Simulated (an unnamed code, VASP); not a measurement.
# Ir2Pd (Ir-Pd-Ir stack, (100) layers) in two plane-wave programs, part 2 of 2

Aim: how closely do two programs agree when they are given the same cell, functional and k mesh? The cell is taken from a series of runs on this material, whose earlier steps may have relaxed, scaled, displaced or heated it; both programs get it as it stands.

VASP 6.6.1 and the unnamed code.

So far: Starting point; VASP: zone-centre phonons, PBE.

## (3) the unnamed code: zone-centre phonons, PBE

Level of this step: the unnamed code beside VASP: Kohn-Sham DFT, plane waves, PBE (unnamed code).

The unnamed code runs on its default PAW (the set named soft_2) files.

The same cell, functional, mesh and smearing now go to the unnamed code, which takes its cutoff from its data sets.

Input file input.yaml:

```yaml
crystal:
  lattice:
    - [2.617565938, 0.0, 0.0]
    - [0.0, 2.617565938, 0.0]
    - [0.0, 0.0, 31.5799999848]
  atoms:
    - { symbol: Ir, position: [0.0, 0.0, 0.1711608071] }
    - { symbol: Pd, position: [0.5, 0.5, 0.2357504751] }
    - { symbol: Ir, position: [0.0, 0.0, 0.3003401431] }
  periodic: [true, true, false]
kpoints:
  mp_grid: { grid: [6, 6, 1] }
hamiltonian:
  xc: pbe
scf:
  occupations: { method: methfessel_paxton, width: 0.2 }
output:
  eigenvalues: true
phonons:
  method: dfpt
  qmesh: [2, 2, 1]
  temperatures: { t_max: 1000, t_step: 50 }
  qpath:
    path: [[0.0, 0.0, 0.0], [0.0, 0.5, 0.0], [0.5, 0.5, 0.0], [0.0, 0.0, 0.0]]
    npoints: 10
```

On the command line:

```console
> dft run input.yaml --threads 8 --pin off --max-ram 16384MiB --backend cpu --events-out ev --progress --plain --runs-dir out
```

Numbers of over 12 decimals in the logs are rounded to 6 here.

The log of the run:

```text
Warning: crystal.symmetry: narrowed to the stabiliser of the run's FFT grids — unitary ops 16 → 8. A phonons.method: dfpt run fills in the rows of the dynamical matrix that it does not solve by its symmetry operations, which is exact only for operations that map its FFT grids onto themselves: filled in by any other, the frequencies could depend on the order in which like atoms are typed, or, by more than the grids' own error, on where the crystal sits among the grids' points. Excluded: 8 operations. The run can therefore solve more perturbations, solve them on more k-points, or both, and cost more. [rest of the remark cut]
Engine: dft, aarch64-unknown-linux-gnu
Pseudopotentials: kind: paw
Pseudopotential: Ir, paw, valence charge 17, recommended cutoff 420 eV (normal), Ir.paw
Pseudopotential: Pd, paw, valence charge 18, recommended cutoff 420 eV (normal), Pd.paw
Functional definition: PBE
  parameter kappa = 0.804
  parameter beta = 0.066725
  exchange = pbe_x(kappa = kappa, mu = beta*pi^2/3)
  correlation = pbe_c(beta = beta)
Crystal: 3 atoms, lattice volume = 216.375 Å³
Basis set: ecut = 420 eV, 4253 PW (Γ), exchange–correlation on 36×36×432 points (8 copies of the dense FFT grid, shifted against one another)
Bands: 32, of which v1, the nominal top of the filled ones, is band 26 counted from 1 (25 counted from 0)
Symmetry: 16 space group operations
k-points: 10 of 36 (irreducible under 8 space group operations)
Non-local potential: Ir, projectors of the file, l = 0: 3, l = 1: 2, l = 2: 2, l = 3: 1
Non-local potential: Pd, projectors of the file, l = 0: 2, l = 1: 2, l = 2: 2, l = 3: 1
PAW form: soft (Blöchl's): semilocal exchange-correlation on the pseudo side does not see the compensation charge
PAW one-centre angular grid: Ir, 590 points (default); XC on 64 Gauss nodes
PAW one-centre angular grid: Pd, 590 points (default); XC on 64 Gauss nodes
Initial density: superposition of atomic densities (neutral atoms: chi_scale 0, normalization atom), corrected by the library's trained network
Initial wavefunctions: pseudopotential atomic-orbital guess
Functional: x = pbe(κ = 0.804, μ = 0.219515), c = pbe(β = 0.066725)
SCF iter   1: F=—  HF=-30840.341321 eV  |F-HF|=—  |Δ(HF+E_count)|=         —  Δρ=6.19e-3  dr2=4.25e-2  ethr=1.77e-3  ⟨swp⟩=15.2  Hψ=2468  notcnv=0
preconditioner: auto → LDOS  [insulator: Δε(μ)=0.268 eV  Ē_g=6.638 eV  σ=0.200 eV  W_gap=0.89  n_scr=20 (ndim 8)  ℏωp=13.4 eV  f_vac=0.743  D(μ)=1.98/eV (n_scr^D=12)  ε∞_Penn≈5.0  β→1.0]
SCF iter   2: F=—  HF=-30840.357239 eV  |F-HF|=—  |Δ(HF+E_count)|=   1.59e-2  S|Δr|=    0.00e0  Δρ=3.20e-3  dr2=1.05e-1  ethr=8.18e-5  ⟨swp⟩=4.0  Hψ=930  notcnv=0  defer=1
SCF iter   3: F=—  HF=-30840.341975 eV  |F-HF|=—  |Δ(HF+E_count)|=   1.53e-2  S|Δr|=    0.00e0  Δρ=1.17e-3  dr2=1.68e-2  ethr=8.18e-5  ⟨swp⟩=3.6  Hψ=748  notcnv=0  defer=1
SCF iter   4: F=—  HF=-30840.339713 eV  |F-HF|=—  |Δ(HF+E_count)|=   2.26e-3  S|Δr|=    0.00e0  Δρ=4.14e-4  dr2=5.81e-4  ethr=3.23e-5  ⟨swp⟩=3.1  Hψ=575  notcnv=0  defer=1
SCF iter   5: F=—  HF=-30840.339611 eV  |F-HF|=—  |Δ(HF+E_count)|=   1.02e-4  S|Δr|=    0.00e0  Δρ=1.02e-4  dr2=1.81e-5  ethr=1.12e-6  ⟨swp⟩=3.7  Hψ=756  notcnv=0  defer=1
SCF iter   6: F=—  HF=-30840.339610 eV  |F-HF|=—  |Δ(HF+E_count)|=   4.68e-7  S|Δr|=    0.00e0  Δρ=4.47e-5  dr2=5.55e-6  ethr=3.49e-8  ⟨swp⟩=3.7  Hψ=770  notcnv=0  defer=1
SCF iter   7: F=—  HF=-30840.339609 eV  |F-HF|=—  |Δ(HF+E_count)|=   1.80e-6  S|Δr|=    0.00e0  Δρ=8.48e-6  dr2=1.29e-7  ethr=1.07e-8  ⟨swp⟩=3.2  Hψ=576  notcnv=0  defer=1
SCF iter   8: F=—  HF=-30840.339814 eV  |F-HF|=—  |Δ(HF+E_count)|=   2.06e-4  S|Δr|=    0.00e0  Δρ=2.33e-6  dr2=6.57e-9  ethr=2.49e-10  ⟨swp⟩=3.6  Hψ=714  notcnv=0  defer=1
SCF iter   9: F=—  HF=-30840.339814 eV  |F-HF|=—  |Δ(HF+E_count)|=   6.02e-8  S|Δr|=    0.00e0  Δρ=1.17e-6  dr2=2.80e-9  ethr=1.26e-11  ⟨swp⟩=3.7  Hψ=794  notcnv=0  defer=1
SCF iter  10: F=—  HF=-30840.339814 eV  |F-HF|=—  |Δ(HF+E_count)|=   4.88e-9  S|Δr|=    0.00e0  Δρ=3.54e-7  dr2=1.89e-10  ethr=5.38e-12  ⟨swp⟩=3.8  Hψ=614  notcnv=0  defer=1
SCF iter  11: F=—  HF=-30840.339814 eV  |F-HF|=—  |Δ(HF+E_count)|=  3.09e-10  S|Δr|=    0.00e0  Δρ=7.82e-8  dr2=1.08e-11  ethr=1.00e-12  ⟨swp⟩=2.8  Hψ=647  notcnv=0  defer=1
SCF iter  12: F=-30840.339814 eV  HF=-30840.339814 eV  |F-HF|=3.64e-11  |Δ(HF+E_count)|=  1.09e-10  S|Δr|=    0.00e0  Δρ=1.50e-8  dr2=4.89e-13  ethr=1.00e-12  ⟨swp⟩=19.5  Hψ=2556  notcnv=0
SCF 1 converged in 12 iterations: F = -30840.339814 eV  dr2 = 4.89e-13
  greatest PAW one-centre occupation: 1.000 electrons in one spin orbital (limit 2), on the Ir atom at site 2 (counted from 0), in its partial waves of l = 0
phonons: the bands overlap, so this run is a metal and interpolates without the dipole-dipole term. If the crystal is really an insulator or semiconductor, its LO-TO splitting is missing
NSCF: frozen V_eff on 10 k-points
WARN: eigensolver did not converge (k=0): 1 band(s) unlocked after 2 eigensolves, warm-restarted (20 sweeps on the last) at ethr=1.93e-12 eV (storage-precision floor; scheduled 1.00e-12 eV) (lowest unlocked band 31, counted from 0; max residual 5.81e-3 eV among the unlocked bands, 5.81e-3 eV over every band; other slots of this pass that fall short are told together in one closing line; warning suppressed until the next SCF loop or pass starts)
WARN: eigensolver did not converge in 6 slots of this pass, the one above among them; of largest residual over every band (k=1): 1 band(s) unlocked (lowest unlocked band 31, counted from 0; max residual 2.10e-2 eV among the unlocked bands, 2.10e-2 eV over every band); of lowest unlocked band (k=0): band 31
NSCF: frozen V_eff on 16 k-points
DFPT response loops at q = (0, 0, 0) (fractional): preconditioner auto → none (partly filled bands, converged f_vac=0.742); β = 0.50; Broyden in place of MSR1
NSCF: frozen V_eff on 32 k-points
DFPT response loops at q = (0, -0.5, 0) (fractional): mixed as the last ones told, above
NSCF: frozen V_eff on 32 k-points
DFPT response loops at q = (-0.5, -0.5, 0) (fractional): mixed as the last ones told, above
SCF converged after 12 iterations
Stability not checked: this state was not tested for a lower state beside it, because cold or Methfessel-Paxton smearing, or corrected tetrahedra, fill the levels in a way that the test cannot read (fill_not_monotonic; see scf.lower_state_search)
Free energy (F): -30840.339814 eV
Harris-Foulkes:  -30840.339814 eV  (|F-HF|=3.64e-11)
Internal energy: -30840.371135 eV  (E = F + TS)
E sigma→0 (E₀):  -30840.347645 eV
Entropy (-TS):   0.031321 eV (10.440 meV/atom)
Fermi energy:    -5.772015 eV
--- Per-component energies (eV) ---
  E_band       = -1809.830101
  E_kinetic    = 1756.113526
  E_local      = -216056.112955  (includes V_loc(G=0)·N_el)
  E_nonlocal   = 364.741234
  E_hartree    = 106863.067240
  E_xc         = -701.279946
  E_vxc        = -807.208247  (∫ρ·V_xc dr)
  E_paw        = -22197.282373  (= ΣΔE_a)
  E_vpaw       = -793.498616  (= ΣTr[D̂ρ^β])
  E_aug_tail   = 0.000336  (compensation charges beyond the density's cutoff)
  E_ewald      = 99130.381804
  E_smearing   = 0.031321  (= −TS)
  E_closure    = 0.000000  (closes the sum)
  Σ components = -30840.339814   (vs F -30840.339814, Δ=0.00e0)
--- Band table (eV; the first three rows and the last of 10) ---
  k-point 0: bands = [... 22 lower, -6.7285, -6.1739, -5.9154, -5.9154, -5.0232, -5.0232, -4.4878, -4.4063, ... 2 higher]
  k-point 1: bands = [... 22 lower, -7.3291, -7.2330, -6.7411, -5.6177, -5.3559, -5.1108, -4.8220, -4.4069, ... 2 higher]
  k-point 2: bands = [... 22 lower, -7.3626, -6.4217, -6.1141, -6.1015, -6.0075, -5.1993, -5.1617, -2.8237, ... 2 higher]
  k-point 9: bands = [... 22 lower, -6.2728, -5.4559, -5.2756, -2.5771, -2.5763, -0.7702, -0.7702, 2.1753, ... 2 higher]
--- Phonons (Γ-DFPT): 6 representative perturbations + reference (Σ response iterations 31) ---
  ASR residual: 1.538e-4 → 0.000e0 eV/Å²; symmetrization residual: 1.110e-4 eV/Å²
  The last average, over the group as it would stand without the narrowing to the FFT grids, took up to 6.611e-6 eV/Å² of the zone centre's force constants
  ASR residual per site (eV/Å²): 1.40e-4 1.30e-4 1.54e-4
  Γ frequencies (cm⁻¹): 0.00 0.00 0.00 59.37 59.37 107.09 139.19 139.19 180.88
--- Phonons (arbitrary-q DFPT): 3 irreducible q on the 2×2×1 mesh ---
  q = [0.0000, 0.0000, 0.0000] (star 1, of the zone-centre solve; hermiticity 2.21e-5, symmetrization 5.22e-12, taken by the last average 6.59e-7): -0.00 0.00 0.00 59.37 59.37 107.09 139.19 139.19 180.88
  q = [0.0000, -0.5000, 0.0000] (star 2, 9 solved perturbations on 16 of 36 k-point pairs; hermiticity 1.02e-5, symmetrization 7.76e-10, taken by the last average 2.79e-7): -81.80 -54.99 -42.27 38.76 109.62 110.52 126.05 184.77 278.78
  q = [-0.5000, -0.5000, 0.0000] (star 1, 6 solved perturbations in 78 linear systems a pass and spin channel, the states on 16 of 36 k-point pairs; hermiticity 5.79e-6, symmetrization 5.21e-10, taken by the last average 2.98e-7): -88.43 -88.43 58.64 88.81 88.81 137.29 193.37 254.35 254.35
  sum rule: each row above includes the acoustic sum rule's correction from the zone centre's row sums; it moved no ω² by more than (0.58 cm⁻¹)²
  mesh force constants: q→R imaginary residual 1.03e-17; ASR residual 1.538e-4 → 0.000e0 eV/Å²; symmetrization residual 1.421e-14 eV/Å²
  interpolated dispersion: 31 rows × 9 modes
  density of states and harmonic sums: on the 24×24×1 q-mesh, interpolated from the force constants of a 2×2×1 supercell (no non-analytic term)
  largest difference from the sums on the solved wave vectors: F 1.30e-1 eV, S 1.77e-4 and C_V 4.75e-5 eV/K
  zero-point energy: 0.055384 eV/cell   skipped modes (ω ≤ 0): 201, of them read as no rigid motion or as one in doubt: 198 (2.194e0 modes/cell left out, lowest -88.59 cm⁻¹)   left out of the sums: 2.44e-1 of the cell's modes: C_V's classical limit lies that fraction below 3 k_B per atom; for a crystal, a wire or a layer, F and S can be off by more, and a phonons.interpolated_qmesh denser along its periods is the remedy for the sampling
```

It took 48 s on 8 threads of Arm Neoverse V1, shared host; peak memory 1.1 GiB.

## (4) Comparison

Known differences besides the potentials themselves: the unnamed code cuts the interaction across the vacuum, VASP repeats the sheet without a dipole correction; VASP's run holds the zone centre alone; the data sets hold 52 valence electrons in the unnamed code (on its default PAW (the set named soft_2) files) and 28 in VASP; the cutoff is 420 eV in the unnamed code and 500 eV in VASP. Total energies have different zeros and are not compared.

Both answers:

```csv
quantity,unnamed code,VASP,difference
optical mode 1 to 2 (cm⁻¹),59.4,58.8,+0.92 %
optical mode 3 (cm⁻¹),107.1,106.8,+0.26 %
optical mode 4 to 5 (cm⁻¹),139.2,139.1,+0.06 %
optical mode 6 (cm⁻¹),180.9,180.3,+0.33 %
```

Modes are paired by rising frequency, not by their patterns, so a pair may set unlike modes beside each other; they are those without the splitting of longitudinal modes. Where the cell holds vacuum, a pressure given here is an average over it and none of the material.

## (5) Summary of results

```yaml
r_m_s_difference_of_the_optical_zone_centre_modes_each_program_s_sorted_by_frequency_zone_centre_phonons_pbe: 0.41 cm⁻¹
difference_in_optical_mode_1_to_2_zone_centre_phonons_pbe: +0.9 %
```

**Reading.** The r.m.s. difference of the optical zone-centre modes, each program's sorted by frequency is 0.41 cm⁻¹ (zone-centre phonons, PBE). The data sets hold unlike numbers of valence electrons (52 in the unnamed code and 28 in VASP), so part of the differences may come from the potentials. Among the rows given in per cent, the largest difference of the zone-centre phonons, PBE pair is in optical mode 1 to 2, +0.9 %. Such differences can come from data sets, numerical settings and the points named under the comparisons, not from the functional's error against experiment.

[Lines on the potential files, build, host, timing and source positions are cut from VASP's logs without a mark.]

[Logs are printed without paths, hosts, clocks, repeated set-up lines and the standing remarks that a program may print on its own settings, such as how far it seeks lower states.]

[Hosts, paths, dates, database ids (printed as entryN), source tags and the programs' standing remarks are cut or masked in the printed files.]

[VASP runs that did not converge can be left out without a line of their own.]
